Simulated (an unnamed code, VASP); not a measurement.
# Cross-check of SnI2 (1T-SnI2, 1 layer) between VASP and the unnamed code, part 2 of 2

One calculation is typed for both programs; each brings its own data sets. How far apart do they land? Of the first pair: The structure shown is the start of the unnamed-code relaxation below; VASP solves that cell, so the two are compared at the walk's first step.

VASP 6.6.1 and the unnamed code.

So far: Starting point; the unnamed code: relaxation, PBE; VASP: single point, PBE, start cell, pair 1.

### 3. VASP: single point, PBE, start cell, pair 1 (continued)

Level of this step: PBE; plane waves and PAW (I, Sn_d) (VASP).

Numbers of over 12 decimals in the logs are rounded to 6 here.

OUTCAR, selected parts (step 3):

```text
ion  position               nearest neighbor table
   1  0.667  0.333  0.452-   3 2.80   3 2.80   3 2.80   2 3.20   2 3.20   2 3.20
   2  0.333  0.667  0.548-   3 2.80   3 2.80   3 2.80   1 3.20   1 3.20   1 3.20
   3  0.000  0.000  0.500-   1 2.80   2 2.80   1 2.80   2 2.80   1 2.80   2 2.80

  LATTYP: Found a hexagonal cell.
 ALAT       =     4.5900000000
 C/A-ratio  =     4.0934322440

 Subroutine GETGRP returns: Found 12 space group operations
 (whereof 12 operations were pure point group operations)

The static configuration has the point symmetry D_3d.

 Found      7 irreducible k-points:

   k-points           NKPTS =      7   k-points in BZ     NKDIM =      7   number of bands    NBANDS=     20

   dimension x,y,z NGX =    30 NGY =   30 NGZ =  126
   dimension x,y,z NGXF=    60 NGYF=   60 NGZF=  252

   ENCUT  =  400.0 eV  29.40 Ry    5.42 a.u.   7.49  7.49 30.64*2*pi/ulx,y,z

   NELECT =      28.0000    total number of electrons

 k-points in reciprocal lattice and weights: Automatic mesh
   0.00000000  0.00000000  0.00000000       0.028
   0.16666667 -0.00000000  0.00000000       0.167
   0.33333333  0.00000000  0.00000000       0.167
   0.50000000  0.00000000  0.00000000       0.083
   0.16666667  0.16666667  0.00000000       0.167
   0.33333333  0.16666667  0.00000000       0.333
   0.33333333  0.33333333  0.00000000       0.056

 dipolmoment           0.000000      0.000000     -0.000000 electrons x Angstroem

 average (electrostatic) potential at core
       1 -97.9325       2 -97.9325       3-108.4990

 E-fermi :  -0.5844

 k-point     1 :       0.0000    0.0000    0.0000
  band No.  band energies     occupation
    ...
     10      -5.6784      2.00000
     11      -5.3560      2.00000
     12      -5.3560      2.00000
     13      -4.4033      2.00000
     14      -4.0115      2.00000
     15       0.0943      0.00000
     16       1.0069      0.00000
     17       1.0069      0.00000
     18       2.3560      0.00000
     19       2.4810      0.00000
    ...

 k-point     2 :       0.1667   -0.0000    0.0000
  band No.  band energies     occupation
    ...
     10      -6.3475      2.00000
     11      -4.8183      2.00000
     12      -4.2945      2.00000
     13      -3.5506      2.00000
     14      -2.8528      2.00000
     15      -0.0910      0.00010
     16       0.7549      0.00000
     17       1.1634      0.00000
     18       2.6445      0.00000
     19       2.8568      0.00000
    ...

 k-point     3 :       0.3333    0.0000    0.0000
  band No.  band energies     occupation
    ...
     10      -6.6754      2.00000
     11      -4.7038      2.00000
     12      -3.4648      2.00000
     13      -3.2866      2.00000
     14      -1.6914      2.00000
     15       0.1836      0.00000
     16       1.9766      0.00000
     17       2.2617      0.00000
     18       3.3647      0.00000
     19       3.6046      0.00000
    ...

  Total       19.0414077     19.0414115      7.4982052      0.0000000      0.0000000      0.0000000
  in kB       88.9924774     88.9924951     35.0438299      0.0000000      0.0000000      0.0000000
  external PRESSURE =      71.0096008 kB  Pullay stress =       0.0000000 kB

  energy-cutoff  :      400.00
  volume of cell :      342.81
      direct lattice vectors                 reciprocal lattice vectors
     4.590000000  0.000000000  0.000000000     0.217864924  0.125784360  0.000000000
    -2.295000000  3.975057000  0.000000000     0.000000000  0.251568720  0.000000000
     0.000000000  0.000000000 18.788854000     0.000000000  0.000000000  0.053223044

 POSITION                                       TOTAL-FORCE (eV/Angst)
 -----------------------------------------------------------------------------------
      2.29500      1.32502      8.50000         0.000000     -0.000000     -4.202721
     -0.00000      2.65004     10.28885        -0.000000      0.000000      4.202721
      0.00000      0.00000      9.39443        -0.000000      0.000000      0.000000
 -----------------------------------------------------------------------------------
    total drift:                               -0.000000      0.000000     -0.000000

  FREE ENERGIE OF THE ION-ELECTRON SYSTEM (eV)
  ---------------------------------------------------
  free  energy   TOTEN  =        -4.7640475493 eV

  energy  without entropy=       -4.7640291866  energy(sigma->0) =       -4.76403837

 vacuum level on the upper side and lower side of the slab         3.075         3.075

 total charge
# of ion       s       p       d       tot
------------------------------------------
    1        1.531   2.843   0.067   4.440
    2        1.531   2.843   0.067   4.440
    3        1.455   0.873  10.088  12.415
--------------------------------------------------
tot          4.516   6.558  10.221  21.296

[... 3 further parts left out ...]
```

### 4. Differences

Known differences besides the potentials themselves: the data sets hold 48 valence electrons in the unnamed code (on its default PAW (the set named soft_2) files) and 28 in VASP; the cutoff is 420 eV in the unnamed code and 400 eV in VASP. Total energies have different zeros and are not compared.

Forces (eV/Å; atoms numbered as in POSCAR):

| atom | unnamed code x, y, z | VASP x, y, z |
| --- | --- | --- |
| I1 | 0.000, 0.000, -4.209 | 0.000, 0.000, -4.203 |
| I2 | 0.000, 0.000, 4.209 | 0.000, 0.000, 4.203 |
| Sn3 | 0.000, 0.000, 0.000 | 0.000, 0.000, 0.000 |

The forces differ by 2.7 meV/Å r.m.s., which is 0.1 % of the r.m.s. force of 1.981 eV/Å (both taken over all components). Where the cell holds vacuum, a pressure given here is an average over it and none of the material.

### 5. The unnamed code: relaxation, PBE

This run makes the geometry at which the two programs are then compared.

The structure compared here is the end of the unnamed-code relaxation.

This is the run of step 2 again, met here at its other cell.

### 6. VASP: single point, PBE, cell relaxed in part, pair 2

The same cell, functional, mesh and smearing now go to VASP, with its own data sets.

File INCAR:

```
SYSTEM = SnI2
PREC = Accurate
ENCUT = 500
EDIFF = 1E-06
NELM = 120
ISMEAR = -1
SIGMA = 0.05
LREAL = .FALSE.
ALGO = Normal
GGA = PE
NBANDS = 20
LORBIT = 11
LWAVE = .FALSE.
LCHARG = .FALSE.
ISIF = 2
LDIPOL = .TRUE.
IDIPOL = 3
DIPOL = 0.5 0.5 0.5
LVHAR = .TRUE.
LASPH = .TRUE.
GGA_COMPAT = .FALSE.
EFERMI = MIDGAP
NELMDL = -8
```

File POSCAR:

```
SnI2
1.0
    4.5811350295      0.0000000000      0.0000000000
   -2.2905675147      3.9673793137      0.0000000000
    0.0000000000      0.0000000000     18.7888543820
I Sn
2 1
Direct
    0.6666666667      0.3333333333      0.4019241352
    0.3333333333      0.6666666667      0.5980758280
    0.0000000000      0.0000000000      0.5000000368
```

File KPOINTS:

```
Automatic mesh
0
Gamma
6 6 1
0 0 0
```

PAW data sets: I and Sn_d (PBE family, release 64).

Command:

```console
$ mpirun -np 1 vasp_std
```

The log of the run:

```text
[... set-up lines as in an earlier step ...]
 entering main loop
       N       E                     dE             d eps       ncg     rms          rms(c)
DAV:   1     0.182261908691E+03    0.18226E+03   -0.11076E+04   320   0.105E+03
DAV:   2     0.129196422818E+02   -0.16934E+03   -0.16503E+03   380   0.217E+02
DAV:   3    -0.792997343713E+01   -0.20850E+02   -0.20632E+02   364   0.835E+01
DAV:   4    -0.860792251081E+01   -0.67795E+00   -0.67704E+00   364   0.169E+01
[...]
DAV:  19    -0.847146718317E+01   -0.96134E-05   -0.20838E-07   268   0.149E-03    0.689E-04
DAV:  20    -0.847146879746E+01   -0.16143E-05   -0.21214E-08   224   0.730E-04    0.309E-04
DAV:  21    -0.847146917058E+01   -0.37312E-06   -0.53395E-09   204   0.437E-04
   1 F= -.84714692E+01 E0= -.84714692E+01  d E =-.455457E-09
```

Parts of OUTCAR (step 6):

```text
  Total       -0.0183680     -0.0183680     -0.0119299     -0.0000000      0.0000000      0.0000000
  in kB       -0.0861780     -0.0861780     -0.0559718     -0.0000000      0.0000000      0.0000000
  external PRESSURE =      -0.0761092 kB  Pullay stress =       0.0000000 kB

 POSITION                                       TOTAL-FORCE (eV/Angst)
 -----------------------------------------------------------------------------------
      2.29057      1.32246      7.55169        -0.000000     -0.000000      0.000514
     -0.00000      2.64492     11.23716         0.000000      0.000000     -0.000514
      0.00000      0.00000      9.39443         0.000000      0.000000      0.000000
 -----------------------------------------------------------------------------------
    total drift:                                0.000000      0.000000     -0.000106

  FREE ENERGIE OF THE ION-ELECTRON SYSTEM (eV)
  ---------------------------------------------------
  free  energy   TOTEN  =        -8.4714691706 eV

  energy  without entropy=       -8.4714691701  energy(sigma->0) =       -8.47146917

[... 1 part as in an earlier step ...]

[... 2 further parts left out ...]
[key lines of the parts left out:]
E-fermi :  -1.7641
```

### 7. Comparison

What differs besides the data sets and the points named for the pairs above, as far as they apply: the data sets hold 48 valence electrons in the unnamed code (on its default PAW (the set named soft_2) files) and 28 in VASP; the cutoff is 420 eV in the unnamed code and 500 eV in VASP; the unnamed code's pressure holds a Pulay correction, VASP's none. Total energies have different zeros and are not compared.

The two programs side by side:

| quantity | unnamed code | VASP | difference |
| --- | --- | --- | --- |
| pressure (GPa) | -0.01 | -0.01 | 0.00 |
| gap on the k mesh (eV) | 2.069 | 2.064 | +0.005 |

A gap on the mesh is an upper bound, since the band edges may lie between its points. Where the cell holds vacuum, a pressure given here is an average over it and none of the material.

### 8. Results

* r.m.s. force difference (single point, PBE, start cell, pair 1): 0.14 % of the r.m.s. force
* difference in gap on the k mesh (single point, PBE, cell relaxed in part, pair 2): 0.0048 eV

What this shows: The difference in gap on the k mesh is 0.0048 eV (single point, PBE, cell relaxed in part, pair 2), within the 0.08 eV picked in this series as the mark of a large difference. The data sets hold unlike numbers of valence electrons (48 in the unnamed code and 28 in VASP), so part of the differences may come from the potentials. How closely two codes agree says nothing of how well the functional describes the real material.

[Lines on the potential files, build, host, timing and source positions are cut from VASP's logs without a mark.]

[Logs are printed without paths, hosts, clocks, repeated set-up lines and the standing remarks that a program may print on its own settings, such as how far it seeks lower states.]

[Hosts, paths, dates, database ids (printed as entryN), source tags and the programs' standing remarks are cut or masked in the printed files.]

[VASP runs that did not converge can be left out without a line of their own.]
